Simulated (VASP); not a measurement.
```
CELL_PARAMETERS angstrom
      0.00000     2.90945     2.90945
      2.90945     0.00000     2.90945
      2.90945     2.90945     0.00000
ATOMIC_POSITIONS crystal
  Ca 0.00000 0.00000 0.00000
  B  0.25000 0.25000 0.25000
  B  0.75000 0.75000 0.75000
```

All values below come from PBEsol GGA, VASP's PBE PAW potentials (set 64) (plane waves; VASP 6.6.1). Numerical set-up: 600 eV cut-off, 8×8×8 Γ-centred mesh, first-order Methfessel-Paxton smearing of 0.10 eV, potentials Ca_sv B.

Each row applies one change to this cell, which was relaxed at other settings and keeps the small stress of the first row; at a fixed cut-off the stress holds a Pulay part, so it need not integrate to ΔE exactly. Stress is in GPa, positive when the cell is compressed.

```
change                                    ΔE (meV/atom)    σxx    σyy    σzz  largest shear component, with its sign (GPa)  largest force (eV/Å)
----------------------------------------  -------------  -----  -----  -----  --------------------------------------------  --------------------
none                                                0.0   0.08   0.08   0.08                                          0.00                 0.000
isotropic strain of +4.0 %                         33.6  -4.93  -4.93  -4.93                                          0.00                 0.000
atom 3 (B) moved by -0.200 Å along z                8.1   0.68   0.68  -0.42                                         -4.90                 1.023
atom 2 (B) moved by 0.100 Å along y                 1.8   0.22  -0.07   0.22                                         -2.47                 0.512
biaxial strain of +1.5 % in the xz plane            1.7  -1.22  -1.77  -1.22                                          0.00                 0.000
atom 1 (Ca) moved by 0.075 Å along y                9.6   0.36   0.06   0.36                                          0.00                 0.764
uniaxial strain of -0.5 % along y                   0.1   0.42   0.20   0.42                                          0.00                 0.000
```

Failed runs are left out, and for metals the shear rows, which the mesh's noise covers.

The structure was generated: CaB2 was put into the fluorite type (Fm-3m), which need not be its known phase. Symmetry holds it at a saddle: strain along y alone changes σxx more than σyy, so C11 < C12 and the cubic cell is unstable against tetragonal distortion.
